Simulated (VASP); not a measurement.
# InH₃S₂O: constrained RPA: how the levels kept from screening move one pair's Coulomb integrals

InH₃S₂O, molecule in box, 7 atoms in the cell. PBE, constrained RPA for the effective Coulomb interaction; PAW potentials O_GW, In_d_GW, S_GW, H_GW (PBE set).

Room added around the molecule (Å): 8; Target states: HOMO and LUMO; Empty bands asked for: 461; Cutoff of the response function (eV): 80.

## Input

INCAR.step1:
```
ENCUT = 420
PREC = Accurate
ISMEAR = -1
SIGMA = 0.02
LASPH = True
EDIFF = 1E-7
GGA = PE
ALGO = Normal
NELM = 150
LWAVE = True
LCHARG = False
```

INCAR.step2, as INCAR.step1 but for:
```
- NELM = 150
+ NELM = 40
+ NELMIN = 12
+ NBANDS = 478
+ LOPTICS = True
```

INCAR.step3:
```
ENCUT = 420
PREC = Accurate
ISMEAR = -1
SIGMA = 0.02
LASPH = True
GGA = PE
ALGO = CRPA
NBANDS = 480
ENCUTGW = 80
PRECFOCK = Fast
LOCALIZED_BASIS = BLOCH
LWAVE = False
LCHARG = False
NTARGET_STATES = 17 18
```

INCAR.step4, as INCAR.step3 but for:
```
+ NCRPA_BANDS = 17 18
```

INCAR.step5 to INCAR.step6 change the same tag again: NCRPA_BANDS = 16 17 18 19, 15 16 17 18 19 20.

KPOINTS:
```
k-points
0
Gamma
  1 1 1
```

POSCAR:
```
InH3S2O
1.0
   12.2200000000      0.0000000000      0.0000000000
    0.0000000000     12.8700000000      0.0000000000
    0.0000000000      0.0000000000      9.7500000000
O In S H
1 1 2 3
Direct
    0.3727332300      0.5352641800      0.4479179400
    0.5213829800      0.4871212100      0.4967487200
    0.6369558100      0.6166938600      0.5895589800
    0.5710802000      0.3109129800      0.4605128200
    0.3271685800      0.4815190300      0.4104410200
    0.5580196400      0.6890870200      0.5789948700
    0.6728314200      0.3250388500      0.5093641000
```

Commands (each step's output is kept before the next begins):
```
cat potpaw_PBE.64/O_GW/POTCAR potpaw_PBE.64/In_d_GW/POTCAR potpaw_PBE.64/S_GW/POTCAR potpaw_PBE.64/H_GW/POTCAR > POTCAR
cp INCAR.step1 INCAR
mpirun -np 4 vasp_std > vasp.out
cp INCAR.step2 INCAR
mpirun -np 4 vasp_std > vasp.out
cp INCAR.step3 INCAR
mpirun -np 4 vasp_std > vasp.out
rm WFULL*.tmp
cp INCAR.step4 INCAR
mpirun -np 4 vasp_std > vasp.out
rm WFULL*.tmp
cp INCAR.step5 INCAR
mpirun -np 4 vasp_std > vasp.out
rm WFULL*.tmp
cp INCAR.step6 INCAR
mpirun -np 4 vasp_std > vasp.out
```

## Result

- Smallest screened Coulomb mean in the table (eV): 5.37
- Largest (eV): 5.40

The same integrals with different levels kept from screening:

| Transitions left out of the screening | Number of target states | Screened Coulomb mean (eV) | Screened exchange between states (eV) | Bare exchange between states (eV) |
|---|---|---|---|---|
| nothing | 2 | 5.37 | 0.10 | 0.15 |
| HOMO and LUMO (bands 17 to 18) | 2 | 5.37 | 0.11 | 0.15 |
| HOMO-1 to LUMO+1 (bands 16 to 19) | 2 | 5.40 | 0.11 | 0.15 |
| HOMO-2 to LUMO+2 (bands 15 to 20) | 2 | 5.40 | 0.11 | 0.15 |

Target levels:

| Band | Energy (eV) | Occupation |
|---|---|---|
| 17 | -5.96 | 1.00 |
| 18 | -2.21 | 0.00 |

VASP 6.6.1 took 830 s on 4 cores (Intel Xeon Platinum 8259CL @ 2.50GHz (Skylake/Cascade Lake)), a shared host.
